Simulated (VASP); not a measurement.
Input:

```
SnTe
1.0
    0.00000     3.20223     3.20223
    3.20223     0.00000     3.20223
    3.20223     3.20223     0.00000
Sn Te
1 1
Direct
  0.00000   0.00000   0.00000
  0.50000   0.50000   0.50000
```

Level of theory: PBE GGA, VASP's PBE PAW potentials (set 64) (plane waves; VASP). Numerical set-up: 480 eV cut-off, 8×8×8 Γ-centred mesh, Gaussian smearing of 0.050 eV, potentials Sn_d Te.

Stress in GPa, positive for a compressed cell; the cube axes lie along x, y and z, and the ions stay on their sites.

```csv
strain,σxx,σyy,σzz
none,0.12,0.12,0.12
"εyy = +1.0 %, εzz = +1.0 %",0.06,-0.99,-0.99
εxx = -1.0 %,1.33,0.15,0.15
```

Fit C11 and C12 to these rows, and predict the stress for εxx = +4.0 %, εyy = +4.0 %.

Least squares on Δσ_i = −C11 ε_i − C12 (ε_j + ε_k) over all components shown gives C11 = 113 GPa and C12 = 2 GPa, and so σxx, σyy, σzz = -4.48, -4.48, -0.02 GPa. The run gave -3.54, -3.54, -0.20 GPa; the difference holds the non-linear terms and numerical noise.

Left out are shears, moved atoms, failed runs and, from the fit, strains over 2.5 %.

The compound is SnTe in the rock salt structure, which distorts at low temperature.
